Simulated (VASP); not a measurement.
All values below come from PBE GGA, VASP's PBE PAW potentials (set 64) (plane waves; VASP).

A VASP calculation is set up with these files.

INCAR:
```
LASPH=T   # aspherical one-centre terms
GGA=PE   # PBE
PREC=Accurate
ISMEAR=0   # Gaussian
EDIFF=1E-7   # SCF stop (eV)
NFREE=2
SYSTEM=CdI2
ENCUT=530
LREAL=F   # projection in real space or not
NELM=100
SIGMA=0.05   # width (eV)
LWAVE=F
ALGO=Normal   # blocked Davidson
LMAXMIX=4
ISIF=3   # ions, shape and volume
LCHARG=F
POTIM=0.015   # step
IBRION=6
NSW=1   # most ionic steps
```

**POSCAR**
```
CdI2
1.0
  2.1651461869  -3.7501435076   0.0000000000
  2.1651461869   3.7501435076   0.0000000000
  0.0000000000   0.0000000000   7.4081580072
Cd I
1 2
Cart
  2.1651461869  -3.7501435076   0.0000000000
  2.1651461869   1.2500503360   1.7179444937
  2.1651461869  -1.2500503360   5.6902135135
```

### KPOINTS
```
Regular mesh
0
G
  5 5 3
0 0 0
```

POTCAR, in this order: Cd I (PBE.64 set). Program: vasp_std.

Output

**OUTCAR**
```
 ion  position               nearest neighbor table
   1  0.000  0.000  0.000-   2 3.03   3 3.03   3 3.03   2 3.03   3 3.03   2 3.03
   2  0.333  0.667  0.232-   1 3.03   1 3.03   1 3.03
   3  0.667  0.333  0.768-   1 3.03   1 3.03   1 3.03
  LATTYP: Found a hexagonal cell.
 ALAT       =     4.3302926389
 C/A-ratio  =     1.7107753736
 Subroutine PRICEL returns:
 Original cell was already a primitive cell.
 Subroutine GETGRP returns: Found 12 space group operations
The static configuration has the point symmetry D_3d.
The dynamic configuration has the point symmetry D_3d.
 Subroutine INISYM returns: Found 12 space group operations
 Subroutine IBZKPT returns following result:
 Found     12 irreducible k-points:

 Following reciprocal coordinates:
            Coordinates               Weight
  0.000000  0.000000  0.000000      1.000000
  0.200000 -0.000000  0.000000      6.000000
  0.400000 -0.000000  0.000000      6.000000
  0.200000  0.200000  0.000000      6.000000
  0.400000  0.200000  0.000000      6.000000
  0.000000  0.000000  0.333333      2.000000
  0.200000 -0.000000  0.333333      6.000000
 -0.000000  0.200000  0.333333      6.000000
  0.400000 -0.000000  0.333333      6.000000
 -0.000000  0.400000  0.333333      6.000000
  0.200000  0.200000  0.333333     12.000000
  0.400000  0.200000  0.333333     12.000000
 Subroutine IBZKPT_HF returns following result:
   k-points           NKPTS =     12   k-points in BZ     NKDIM =     12   number of bands    NBANDS=     17
   number of dos      NEDOS =    301   number of ions     NIONS =      3
   total plane-waves  NPLWV =  72576
   dimension x,y,z NGX =    36 NGY =   36 NGZ =   56
   dimension x,y,z NGXF=    72 NGYF=   72 NGZF=  112
   ions per type =               1   2
   PREC   = accura    normal or accurate (medium, high low for compatibility)
   ISTART =      0    job   : 0-new  1-cont  2-samecut
   ICHARG =      2    charge: 1-file 2-atom 10-const
   ISPIN  =      1    spin polarized calculation?
   LNONCOLLINEAR =      F non collinear calculations
   LSORBIT =      F    spin-orbit coupling
   INIWAV =      1    electr: 0-lowe 1-rand  2-diag
   ENCUT  =  530.0 eV  38.95 Ry    6.24 a.u.   8.13  8.13 13.91*2*pi/ulx,y,z
   NELM   =    100;   NELMIN=  2; NELMDL= -5     # of ELM steps
   EDIFF  = 0.1E-06   stopping-criterion for ELM
   LREAL  =      F    real-space projection
   NLSPLINE    = F    spline interpolate recip. space projectors
   LMAXMIX     =    4 max onsite mixed and CHGCAR
   VOSKOWN=      0    Vosko Wilk Nusair interpolation
   EDIFFG = 0.1E-05   stopping-criterion for IOM
   NSW    =     73    number of steps for IOM
   NBLOCK =      1;   KBLOCK =     73    inner block; outer block
   IBRION =      6    ionic relax: 0-MD 1-quasi-New 2-CG
   NFREE  =      2    steps in history (QN), initial steepest desc. (CG)
   ISIF   =      3    stress and relaxation
   ISYM   =      2    0-nonsym 1-usesym 2-fastsym
   TEIN   =    0.0    initial temperature
   TEBEG  =    0.0;   TEEND  =   0.0 temperature during run
   SMASS  =  -3.00    Nose mass-parameter (am)
   PSTRESS=    0.0 pullay stress
   NELECT =      26.0000    total number of electrons
   EFERMI =   0.00;   METHOD = LEGACY
   ISMEAR =     0;   SIGMA  =   0.05  broadening in eV -4-tet -1-fermi 0-gaus
   IALGO  =     38    algorithm
   LDIAG  =      T    sub-space diagonalisation (order eigenvalues)
   IMIX   =      4    mixing-type and parameters
     AMIX     =   0.40;   BMIX     =  1.00
     AMIX_MAG =   1.60;   BMIX_MAG =  1.00
     AMIN     =   0.10
   GGA     = PE    functional components
   VOSKOWN =     0    Vosko Wilk Nusair interpolation
   LHFCALC =     F    Hartree Fock is set to
   LHFONE  =     F    Hartree Fock one center treatment
...
```

VASP stops with an error: RE_READ_KPOINTS: the new IBZ does not contain all k-points of the original IBZ. ... try setting KBLOWUP=.FALSE. ... as a last resort: switch off symmetry ----> I REFUSE TO CONTINUE WITH THIS SICK JOB ... BYE!!! <----

Without a dispersion term in the relaxation, distances and binding between the weakly bound layers, chains or molecules are unreliable, and so is what depends on them.

The compound is CdI2 in the 1T layered structure. It was relaxed first, which changed the volume by +13 %.
